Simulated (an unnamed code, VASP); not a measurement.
# Two plane-wave programs on CaYS6

```xyz
8
Lattice="5.1931 0.0000 0.0000 0.0000 5.1931 0.0000 0.0000 0.0000 5.1931" Properties=species:S:1:pos:R:3 pbc="T T T"
Ca    0.0000    0.0000    0.0000
Y     2.5965    2.5965    2.5965
S     0.0000    2.5965    2.5965
S     2.5965    0.0000    2.5965
S     2.5965    2.5965    0.0000
S     2.5965    0.0000    0.0000
S     0.0000    2.5965    0.0000
S     0.0000    0.0000    2.5965
```

Alike in both runs: task relaxation of cell and atoms; functional PBE; k mesh 4 × 4 × 4; occupations gaussian, width 0.1 eV; no spin polarisation.

```csv
,VASP,unnamed code
version,VASP 6.6.1,unnamed code
potentials or method,"VASP PAW PBE potentials, release 64 (Ca_sv, Y_sv, S)","scalar-relativistic, plane waves, PAW"
plane-wave cutoff (eV),600,420
valence electrons in the cell,57,57
```

|  | VASP | unnamed code | unnamed code less VASP |
| --- | --- | --- | --- |
| gap on the k mesh at the Fermi level, each at its own relaxed structure (eV) | none | none | - |
| relaxed volume (Å³/atom) | 21.49 | 21.50 | +0.010 |
| relaxed cell length with the largest relative difference (Å) | 5.561 | 5.562 | +0.0008 |
| energy change over the relaxation (meV/atom) | -206 | -206 | +0.5 |

A gap of «none» marks a metal or a gap that the smearing closes.

Caveats: the volume moved by over 15 %.

Cost of the runs:

|  | VASP | unnamed code |
| --- | --- | --- |
| wall time | not given | 20 s |
| run on | 1 core | 1 thread |
| processor | Intel Xeon Platinum 8559C (Emerald Rapids) | Arm Neoverse V1 |
| launch command | `mpirun -np 1 vasp_std > vasp.out` | `dft run input.yaml --threads 1 --pin off --max-ram 2048MiB --backend cpu --events-out ev --progress --plain --runs-dir out` |

Each time is that of a single run on a host shared with other jobs, which can slow it. The unnamed code's time covers its whole relaxation, of 5 steps. The unnamed code was a development build. These times show the scale of the cost.
